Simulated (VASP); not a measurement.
Relaxed, unreconstructed slabs of KCl (rock salt). Method: PBE GGA, VASP's PBE PAW potentials (set 64) (plane waves; VASP).

Slab and bulk use different k-meshes, so the surface energy is good to a few per cent at best.

Order the faces (100) [12 atoms], (110) [16 atoms] by surface energy, lowest first.

(100) [12 atoms] (0.12 J/m²), (110) [16 atoms] (0.25 J/m²)

Runs of the series that failed, ran out of time, didn't relax or are held back are left out, and each face is given by its thickest slab.

The cell is a thin slab with vacuum, built from KCl (rock salt).
